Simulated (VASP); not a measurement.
# NaCl in VASP: further runs

Runs on NaCl. Level: PBEsol. Tasks: single point, relaxation of the atoms.

All numbers are computed with VASP 6.6.1; they aren't measurements. Logs are shortened: lines on timing, memory, paths and dates and some standing lists are left out, and cuts for length are marked.

## 1. The cell of the first run

The cell holds a slab with vacuum, 2 atoms: a = 3.988 Å, b = 3.988 Å, c = 19.628 Å, α = 90.00°, β = 90.00°, γ = 120.00°.

## 2. Single point, PBEsol

INCAR

```
ALGO     = Normal         # electronic algorithm
DIPOL    = 0.5 0.5 0.500
EDIFF    = 1E-7           # SCF threshold, eV
ENCUT    = 520            # plane-wave cutoff, eV
GGA      = PS             # functional
IDIPOL   = 3            
ISIF     = 2              # what is computed and relaxed
ISMEAR   = -1             # smearing method
LASPH    = True           # aspherical terms in the spheres
LCHARG   = False          # write CHGCAR
LDIPOL   = True         
LREAL    = False          # projectors in reciprocal space
LWAVE    = False          # write WAVECAR
NBANDS   = 14             # bands
NELM     = 80             # most SCF steps
PREC     = Accurate       # precision mode
SIGMA    = 0.03           # smearing width, eV
```

KPOINTS

```
k-points
0
Gamma
  12 12 1
```

POSCAR

```
NaCl
1.0
    3.9880822495     -0.0000000029      0.0000000000
   -1.9940411222      3.4537805419      0.0000000000
    0.0000000000      0.0000000000     19.6281277591
Na Cl
1 1
Direct
    0.6666666667      0.3333333333      0.4822944644
    0.0000000000      0.0000000000      0.5177055356
```

Potentials or basis: VASP PAW PBE potentials, release 64 (Na_pv, Cl).

Command:

```console
$ cat potpaw_PBE.64/Na_pv/POTCAR potpaw_PBE.64/Cl/POTCAR > POTCAR
$ mpirun -np 1 vasp_std > vasp.out
```

OUTCAR:

```text
EDIFF = 1E-7
   ENCUT = 520
   GGA = PS
   ISIF = 2
   ISMEAR = -1
   LASPH = True
   LREAL = False
   NELM = 80
   PREC = Accurate

 ion  position               nearest neighbor table
   1  0.667  0.333  0.482-   2 2.41   2 2.41   2 2.41
   2  0.000  0.000  0.518-   1 2.41   1 2.41   1 2.41

  LATTYP: Found a hexagonal cell.
 ALAT       =     3.9880822495
 C/A-ratio  =     4.9216958255

  Lattice vectors:

 A1 = (   3.9880822495,  -0.0000000029,   0.0000000000)
 A2 = (  -1.9940411222,   3.4537805419,   0.0000000000)
 A3 = (   0.0000000000,   0.0000000000,  19.6281277591)

Analysis of symmetry for initial positions (statically):
=====================================================================
 Subroutine PRICEL returns:
 Original cell was already a primitive cell.

 Routine SETGRP: Setting up the symmetry group for a
 hexagonal supercell.

 Subroutine GETGRP returns: Found  6 space group operations
 (whereof  6 operations were pure point group operations)
 out of a pool of 24 trial point group operations.

The static configuration has the point symmetry C_3v.

Analysis of symmetry for dynamics (positions and initial velocities):
=====================================================================
 Subroutine PRICEL returns:
 Original cell was already a primitive cell.

 Routine SETGRP: Setting up the symmetry group for a
 hexagonal supercell.

 Subroutine GETGRP returns: Found  6 space group operations
 (whereof  6 operations were pure point group operations)
 out of a pool of 24 trial point group operations.

The dynamic configuration has the point symmetry C_3v.

 Subroutine INISYM returns: Found  6 space group operations
 (whereof  6 operations are pure point group operations),
 and found     1 'primitive' translations

----------------------------------------------------------------------------------------

                                     Primitive cell

  volume of cell :     270.3571

  direct lattice vectors                    reciprocal lattice vectors
     3.988082250 -0.000000003  0.000000000     0.250747085  0.144768897  0.000000000
    -1.994041122  3.453780542  0.000000000     0.000000000  0.289537794  0.000000000
     0.000000000  0.000000000 19.628127759     0.000000000  0.000000000  0.050947294

  length of vectors
     3.988082250  3.988082249 19.628127759     0.289537794  0.289537794  0.050947294

  position of ions in fractional coordinates (direct lattice)
     0.666666667  0.333333333  0.482294464
     0.000000000  0.000000000  0.517705536

  ion indices of the primitive-cell ions
   primitive index   ion index
                 1           1
                 2           2

----------------------------------------------------------------------------------------

 KPOINTS: k-points

Automatic generation of k-mesh.
 Grid dimensions read from file:
 generate k-points for:   12   12    1

 Generating k-lattice:

  Cartesian coordinates                     Fractional coordinates (reciprocal lattice)
     0.020895590  0.012064075  0.000000000     0.083333333  0.000000000  0.000000000
     0.000000000  0.024128150  0.000000000     0.000000000  0.083333333  0.000000000
     0.000000000  0.000000000  0.050947294     0.000000000  0.000000000  1.000000000

  Length of vectors
     0.024128150  0.024128150  0.050947294

  Shift w.r.t. Gamma in fractional coordinates (k-lattice)
     0.000000000  0.000000000  0.000000000

 Subroutine IBZKPT returns following result:
 ===========================================

 Found     19 irreducible k-points:

 Following reciprocal coordinates:
            Coordinates               Weight
  0.000000  0.000000  0.000000      1.000000
  0.083333 -0.000000  0.000000      6.000000
  0.166667  0.000000  0.000000      6.000000
  0.250000 -0.000000  0.000000      6.000000
  0.333333 -0.000000  0.000000      6.000000
  0.416667 -0.000000  0.000000      6.000000
[... 11 lines left out ...]
  0.333333  0.250000  0.000000     12.000000
  0.333333  0.333333  0.000000      2.000000
   k-points           NKPTS =     19   k-points in BZ     NKDIM =     19   number of bands    NBANDS=     14
   number of dos      NEDOS =    301   number of ions     NIONS =      2
   total plane-waves  NPLWV = 135000
   dimension x,y,z NGX =    30 NGY =   30 NGZ =  150
   dimension x,y,z NGXF=    60 NGYF=   60 NGZF=  300
   ions per type =               1   1
   NGX,Y,Z   is equivalent  to a cutoff of  12.51, 12.51, 12.70 a.u.
   NGXF,Y,Z  is equivalent  to a cutoff of  25.01, 25.01, 25.41 a.u.
 SYSTEM =  unknown system
   PREC   = accura    normal or accurate (medium, high low for compatibility)
   ISTART =      0    job   : 0-new  1-cont  2-samecut
   ICHARG =      2    charge: 1-file 2-atom 10-const
   ISPIN  =      1    spin polarized calculation?
   LNONCOLLINEAR =      F non collinear calculations
   LSORBIT =      F    spin-orbit coupling
   LASPH  =      T    aspherical Exc in radial PAW
   ENCUT  =  520.0 eV  38.22 Ry    6.18 a.u.   7.42  7.42 36.50*2*pi/ulx,y,z
   NELM   =     80;   NELMIN=  2; NELMDL= -5     # of ELM steps
   EDIFF  = 0.1E-06   stopping-criterion for ELM
   LREAL  =      F    real-space projection
   EDIFFG = 0.1E-05   stopping-criterion for IOM
   NSW    =      0    number of steps for IOM
   IBRION =     -1    ionic relax: 0-MD 1-quasi-New 2-CG
   NFREE  =      0    steps in history (QN), initial steepest desc. (CG)
   ISIF   =      2    stress and relaxation
   ISYM   =      2    0-nonsym 1-usesym 2-fastsym
   POTIM  = 0.5000    time-step for ionic-motion
   TEBEG  =    0.0;   TEEND  =   0.0 temperature during run
   PSTRESS=    0.0 pullay stress
   NELECT =      14.0000    total number of electrons
   NUPDOWN=      -1.0000    fix difference up-down
   EMIN   =  10.00;   EMAX   =-10.00  energy-range for DOS
   EFERMI =   0.00;   METHOD = LEGACY
   ISMEAR =    -1;   SIGMA  =   0.03  broadening in eV -4-tet -1-fermi 0-gaus
   EFERMI_NEDOS =   21; number of points for ismear=-14 and -15
   IALGO  =     38    algorithm
   IMIX   =      4    mixing-type and parameters
     AMIX     =   0.40;   BMIX     =  1.00
     AMIX_MAG =   1.60;   BMIX_MAG =  1.00
  volume/ion in A,a.u.               =     135.18       912.23
  Fermi-wavevector in a.u.,A,eV,Ry     =   0.610199  1.153109  5.066034  0.372343
  Thomas-Fermi vector in A             =   1.665673
   LORBIT       =      0    0 simple, 1 ext, 2 COOP (PROOUT), +10 PAW based schemes
   GGA     = PS    functional components
   LHFCALC =     F    Hartree Fock is set to
   AEXX    =    0.0000 exact exchange contribution
   IVDW    =     0    specifies the selected vdW correction
   LEPSILON=     F    determine dielectric tensor
   LRPA    =     F    only Hartree local field effects (RPA)
 non-spin polarized calculation
  energy-cutoff  :      520.00
  volume of cell :      270.36
 maximum number of plane-waves:      7339
 NGX is ok and might be reduce to    30
   NGX = 15   NGY = 15   NGZ = 73

 number of electron      14.0000000 magnetization

 dipolmoment           0.000000      0.000000      0.267008 electrons x Angstroem

 Free energy of the ion-electron system (eV)
  ---------------------------------------------------
  ext. energy  EPLUGINS =         0.00000000
  ---------------------------------------------------
  free energy    TOTEN  =        -6.10267662 eV

  energy without entropy =       -6.10267662  energy(sigma->0) =       -6.10267662

 E-fermi :  -4.8349     XC(G=0):  -1.8058

 val. band max:       -5.4987603374   @ k =   0.0000   0.0000   0.0000
 cond. band min:      -1.5494386634   @ k =   0.0000   0.0000   0.0000
 fundamental gap:      3.9493216740
 Fermi energy:        -4.8349194793

 k-point     1 :       0.0000    0.0000    0.0000
  band No.  band energies     occupation
      1     -26.2206      2.00000
      2     -26.1527      2.00000
      3     -26.1527      2.00000
      4     -17.7199      2.00000
      5      -6.1689      2.00000
      6      -5.4988      2.00000
      7      -5.4988      2.00000
      8      -1.5494      0.00000
      9      -0.2845      0.00000
     10       0.9180      0.00000
     11       2.0392      0.00000
     12       2.6762      0.00000
     13       3.7815      0.00000
     14       4.0882      0.00000

 k-point     2 :       0.0833   -0.0000    0.0000
  band No.  band energies     occupation
      1     -26.2203      2.00000
      2     -26.1557      2.00000
      3     -26.1532      2.00000
      4     -17.7036      2.00000
      5      -6.1459      2.00000
      6      -5.6016      2.00000
      7      -5.5124      2.00000
      8      -1.4579      0.00000
      9      -0.1917      0.00000
     10       1.0286      0.00000
     11       2.1379      0.00000
     12       2.7626      0.00000
     13       3.8859      0.00000
     14       4.1389      0.00000

 k-point     3 :       0.1667    0.0000    0.0000
  band No.  band energies     occupation
      1     -26.2195      2.00000
      2     -26.1640      2.00000
      3     -26.1545      2.00000
      4     -17.6588      2.00000
      5      -6.0899      2.00000
      6      -5.8541      2.00000
      7      -5.5491      2.00000
      8      -1.1961      0.00000
      9       0.0788      0.00000
     10       1.3379      0.00000
     11       2.4097      0.00000
     12       3.0165      0.00000
     13       4.1582      0.00000
     14       4.2726      0.00000
[... 239 lines left out ...]
 k-point    18 :       0.3333    0.2500    0.0000
  band No.  band energies     occupation
      1     -26.2143      2.00000
      2     -26.1959      2.00000
      3     -26.1674      2.00000
      4     -17.4484      2.00000
      5      -6.5201      2.00000
      6      -6.1278      2.00000
      7      -5.7315      2.00000
      8       1.3270      0.00000
      9       2.2245      0.00000
     10       2.8313      0.00000
     11       3.2191      0.00000
     12       3.8513      0.00000
     13       4.1875      0.00000
     14       4.5693      0.00000

 k-point    19 :       0.3333    0.3333    0.0000
  band No.  band energies     occupation
      1     -26.2140      2.00000
      2     -26.1961      2.00000
      3     -26.1691      2.00000
      4     -17.4400      2.00000
      5      -6.3570      2.00000
      6      -6.3455      2.00000
      7      -5.7183      2.00000
      8       1.9452      0.00000
      9       2.0335      0.00000
     10       2.6073      0.00000
     11       3.6896      0.00000
     12       3.7962      0.00000
     13       3.9384      0.00000
     14       4.7217      0.00000

------------------------ aborting loop because EDIFF is reached ----------------------------------------

 vacuum level on the upper side and lower side of the slab       (xc-potential included)         1.693        -1.750

  FORCE on cell =-STRESS in cart. coord.  units (eV):
  Direction    XX          YY          ZZ          XY          YZ          ZX
  --------------------------------------------------------------------------------------
  -------------------------------------------------------------------------------------
  Total        2.9206784      2.9206784      0.0223391      0.0000000      0.0000000      0.0000000
  in kB       17.3083871     17.3083871      0.1323849      0.0000000      0.0000000      0.0000000
  external PRESSURE =      11.5830530 kB  Pullay stress =       0.0000000 kB

 VOLUME and BASIS-vectors are now :
 -----------------------------------------------------------------------------
  energy-cutoff  :      520.00
  volume of cell :      270.36
      direct lattice vectors                 reciprocal lattice vectors
     3.988082250 -0.000000003  0.000000000     0.250747085  0.144768897  0.000000000
    -1.994041122  3.453780542  0.000000000     0.000000000  0.289537794  0.000000000
     0.000000000  0.000000000 19.628127759     0.000000000  0.000000000  0.050947294

 POSITION                                       TOTAL-FORCE (eV/Angst)
 -----------------------------------------------------------------------------------
      1.99404      1.15126      9.46654         0.000000      0.000000     -0.016532
      0.00000      0.00000     10.16159        -0.000000     -0.000000      0.016532
 -----------------------------------------------------------------------------------
    total drift:                               -0.000002      0.000001      0.000115

  FREE ENERGIE OF THE ION-ELECTRON SYSTEM (eV)
  ---------------------------------------------------
  free  energy   TOTEN  =        -6.1026766249 eV

  energy  without entropy=       -6.1026766249  energy(sigma->0) =       -6.10267662

 vacuum level on the upper side and lower side of the slab         2.651        -0.868
```

Wall time 60 s (1 thread of Intel Xeon 6975P-C (Granite Rapids), shared host); peak memory 0.38 GiB.

What came out:

```yaml
Free_energy: -6.1027 eV
Largest_force: 0.017 eV/Å
Band_gap_on_the_k_mesh: 3.95 eV
```

Forces on the atoms (eV/Å):
```
Na   0.000  0.000 -0.017
Cl   0.000  0.000  0.017
```

Caveat: the PAW data sets were made with another functional, which shifts forces and pressure a little.

## 3. Relaxation of the atoms, PBEsol

INCAR

```
SYSTEM = NaCl
PREC = Accurate
ENCUT = 520
EDIFF = 1E-6
ISMEAR = -1
SIGMA = 0.03
LREAL = .False.
LASPH = .True.
NELM = 60
ALGO = Normal
ISIF = 2
LWAVE = .False.
LCHARG = .False.
LDIPOL = .True.
IDIPOL = 3
DIPOL = 0.5 0.5 0.500
GGA = PS
IBRION = 2
NSW = 100
EDIFFG = -0.01
```

KPOINTS

```
Automatic mesh
0
Gamma
  12 12 1
  0 0 0
```

POSCAR

```
NaCl
1.0
    3.9880822500      0.0000000000      0.0000000000
   -1.9940411200      3.4537805400      0.0000000000
    0.0000000000      0.0000000000     19.6281277591
Na Cl
1 1
Direct
    0.6666666700      0.3333333300      0.4585256480
    0.0000000000      0.0000000000      0.5414743520
```

Potentials or basis: VASP PAW PBE potentials, release 64 (Na_pv, Cl).

Command:

```console
$ cat potpaw_PBE.64/Na_pv/POTCAR potpaw_PBE.64/Cl/POTCAR > POTCAR
$ mpirun -np 1 vasp_std > vasp.out
```

Run time: 2.7 min. Hardware: 1 thread of Intel Xeon 6975P-C (Granite Rapids), shared host; peak memory 0.4 GiB.

Results (log left out):

- Free energy: -6.1027 eV
- Energy gained by relaxing: 428.8 meV/atom
- Ionic steps: 5
- Largest force after relaxing: 0.009 eV/Å
- Band gap on the k mesh: 3.89 eV

Forces on the atoms (eV/Å):
```
Na   0.000  0.000  0.009
Cl   0.000  0.000 -0.009
```

The path:
| step | energy change (eV) | largest force (eV/Å) | pressure (GPa) |
| --- | --- | --- | --- |
| 1 | 0.0000 | 1.8115 | -0.55 |
| 2 | -0.2952 | 1.5492 | -0.33 |
| 3 | -0.8155 | 0.4044 | 0.65 |
| 4 | -0.8566 | 0.0557 | 1.05 |
| 5 | -0.8575 | 0.0092 | 1.12 |

Final structure:
```
Na Cl
1.0
     3.98808    0.00000    0.00000
    -1.99404    3.45378    0.00000
     0.00000    0.00000   19.62813
Na Cl
1 1
Cartesian
  1.9940 1.1513 9.4575
  0.0000 0.0000 10.1706
```

Levels at points of the mesh, in eV from the valence-band top:
```csv
k point,band 5,band 6,band 7,band 8,band 9,band 10
"(0.00, 0.00, 0.00)",-0.68,0.00,0.00,3.89,5.19,6.37
"(0.50, 0.00, 0.00)",-1.27,-0.28,-0.20,6.52,6.85,8.16
```

Caveat: the PAW data sets were made with another functional, which shifts forces and pressure a little.
